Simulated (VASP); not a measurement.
# SiI₂F₂: constrained RPA: how the levels kept from screening move one pair's Coulomb integrals

SiI₂F₂, molecule in box, 5 atoms in the cell. PBE, constrained RPA for the effective Coulomb interaction; PAW potentials F_GW, Si_GW, I_GW (PBE set).

Room added around the molecule (Å): 8; Target states: HOMO and LUMO; Empty bands asked for: 405; Cutoff of the response function (eV): 80.

## Input

INCAR.step1:
```
ENCUT    = 490            # plane-wave cutoff, eV
PREC     = Accurate       # precision mode
ISMEAR   = -1             # smearing method
SIGMA    = 0.02           # smearing width, eV
LASPH    = T              # aspherical terms in the spheres
EDIFF    = 1E-7           # SCF threshold, eV
GGA      = PE             # functional
ALGO     = Normal         # electronic algorithm
NELM     = 150            # most SCF steps
LWAVE    = T              # write WAVECAR
LCHARG   = F              # write CHGCAR
```

INCAR.step2, as INCAR.step1 but for:
```
- NELM = 150
+ NELM = 40
+ NELMIN = 12
+ NBANDS = 421
+ LOPTICS = T
```

INCAR.step3:
```
ENCUT    = 490            # plane-wave cutoff, eV
PREC     = Accurate       # precision mode
ISMEAR   = -1             # smearing method
SIGMA    = 0.02           # smearing width, eV
LASPH    = T              # aspherical terms in the spheres
GGA      = PE             # functional
ALGO     = CRPA           # electronic algorithm
NBANDS   = 424            # bands
ENCUTGW  = 80             # cutoff of the response function
PRECFOCK = Fast         
LOCALIZED_BASIS= BLOCH        
LWAVE    = F              # write WAVECAR
LCHARG   = F              # write CHGCAR
NTARGET_STATES= 16 17         
```

INCAR.step4, as INCAR.step3 but for:
```
+ NCRPA_BANDS = 16 17
```

INCAR.step5 to INCAR.step6 change the same tag again: NCRPA_BANDS = 15 16 17 18, 14 15 16 17 18 19.

KPOINTS:
```
k-points
0
Gamma
  1 1 1
```

POSCAR:
```
SiI2F2
1.0
   10.9500000000      0.0000000000      0.0000000000
    0.0000000000     11.2100000000      0.0000000000
    0.0000000000      0.0000000000     10.9700000000
F Si I
2 1 2
Direct
    0.6348219200      0.3568510200      0.4925660900
    0.4724383600      0.4370472800      0.6353828600
    0.5213516100      0.4432738600      0.5002506900
    0.3651780800      0.3729259600      0.3646171400
    0.5872876700      0.6431489800      0.4576253400
```

Commands (each step's output is kept before the next begins):
```
cat potpaw_PBE.64/F_GW/POTCAR potpaw_PBE.64/Si_GW/POTCAR potpaw_PBE.64/I_GW/POTCAR > POTCAR
cp INCAR.step1 INCAR
mpirun -np 4 vasp_std > vasp.out
cp INCAR.step2 INCAR
mpirun -np 4 vasp_std > vasp.out
cp INCAR.step3 INCAR
mpirun -np 4 vasp_std > vasp.out
rm WFULL*.tmp
cp INCAR.step4 INCAR
mpirun -np 4 vasp_std > vasp.out
rm WFULL*.tmp
cp INCAR.step5 INCAR
mpirun -np 4 vasp_std > vasp.out
rm WFULL*.tmp
cp INCAR.step6 INCAR
mpirun -np 4 vasp_std > vasp.out
```

## Result

- Smallest screened Coulomb mean in the table (eV): 5.47
- Largest (eV): 5.50

The same integrals with different levels kept from screening:

| Transitions left out of the screening | Number of target states | Screened Coulomb mean (eV) | Screened exchange between states (eV) | Bare exchange between states (eV) |
|---|---|---|---|---|
| nothing | 2 | 5.47 | 0.16 | 0.29 |
| HOMO and LUMO (bands 16 to 17) | 2 | 5.47 | 0.19 | 0.29 |
| HOMO-1 to LUMO+1 (bands 15 to 18) | 2 | 5.47 | 0.19 | 0.29 |
| HOMO-2 to LUMO+2 (bands 14 to 19) | 2 | 5.50 | 0.19 | 0.29 |

Target levels:

| Band | Energy (eV) | Occupation |
|---|---|---|
| 16 | -6.18 | 1.00 |
| 17 | -1.71 | 0.00 |

VASP 6.6.1 took 277 s on 4 cores (AMD EPYC 7R13 (Zen 3)), a shared host.
